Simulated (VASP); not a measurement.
VASP runs on FeC (a trial cell in the NiAs structure, space group P6_3/mmc) share one base input (PBE GGA, plane waves, VASP's PBE PAW potentials (set 64)) and change the settings named in each case. The NUPDOWN runs keep the base run's parallel starting moments, so they need not reach the lowest state at their total moment: at zero total moment, the antiparallel start ends much lower than NUPDOWN = 0.

INCAR:
```
# general
SYSTEM  = FeC
PREC    = Accurate
ENCUT   = 520
LREAL   = F
LASPH   = T

# electronic loop
EDIFF   = 1E-6
NELM    = 100
ALGO    = Normal
LMAXMIX = 4

# smearing
ISMEAR  = 0
SIGMA   = 0.05

# functional
GGA     = PE

# spin
ISPIN   = 2
MAGMOM  = 2*4.0 2*0.0

# ions
ISIF    = 2

# output
LWAVE   = F
LCHARG  = F
LORBIT  = 10
```

POSCAR:
```
FeC
1.0
  3.4824640000   0.0000000000   0.0000000000
 -1.7412320000   3.0159020000   0.0000000000
  0.0000000000   0.0000000000   4.8537020000
Fe C
2 2
Cartesian
  0.0000000000   0.0000000000   0.0000000000
  0.0000000000   0.0000000000   2.4268510000
 -0.0000017412   2.0106023386   1.2134255000
  1.7412337412   1.0052996614   3.6402765000
```

**KPOINTS**
```
Automatic mesh
0
Gamma
7 7 4
0 0 0
```

POTCAR, in this order: Fe C (PBE.64 set). Program: vasp_std.

```
change                             E(σ→0) (eV/atom)  pressure (GPa)  moment (μB)    −TS (eV)
---------------------------------  ----------------  --------------  -----------  ----------
base run                                    -7.1861          -36.25         5.18     -0.0047
ISPIN = 1, the spin start removed           -6.9202          -49.77            -     -0.0137
MAGMOM = 0 0 0 0                            -6.9202          -49.81         0.00     -0.0137
MAGMOM = 0.8 0.8 0.0 0.0                    -7.1861          -36.24         5.18     -0.0047
MAGMOM = 6.0 6.0 0.0 0.0                    -7.1861          -36.19         5.18     -0.0047
MAGMOM = 4.0 -4.0 0.0 0.0                   -7.1122          -37.40         0.00     -0.0083
NUPDOWN = 0                                 -6.9207          -49.71         0.00     -0.0122
NUPDOWN = 1                              (withheld)      (withheld)         1.00  (withheld)
NUPDOWN = 2                              (withheld)      (withheld)         2.00  (withheld)
NUPDOWN = 6                                 -7.1647          -32.49         6.00     -0.0063
NUPDOWN = 8                                 -6.8332          -22.66         8.00     -0.0052
```

### Question
Some entries are withheld; supply them.

### Answer

- NUPDOWN = 1, E(σ→0) (eV/atom): -6.9618
- NUPDOWN = 1, pressure (GPa): -48.47
- NUPDOWN = 1, −TS (eV): -0.0078
- NUPDOWN = 2, E(σ→0) (eV/atom): -7.0377
- NUPDOWN = 2, pressure (GPa): -46.58
- NUPDOWN = 2, −TS (eV): -0.0060

Left out are runs that ran out of time, are held back, or changed the cell or the kind of run, fixed moments of cells without a moment, rows past the twelfth, gaps on odd meshes, pressures of charged cells and columns that move by less than the noise.

The structure was generated: FeC was put into the NiAs type (P6_3/mmc), which need not be its known phase. The cell was not relaxed at this level.
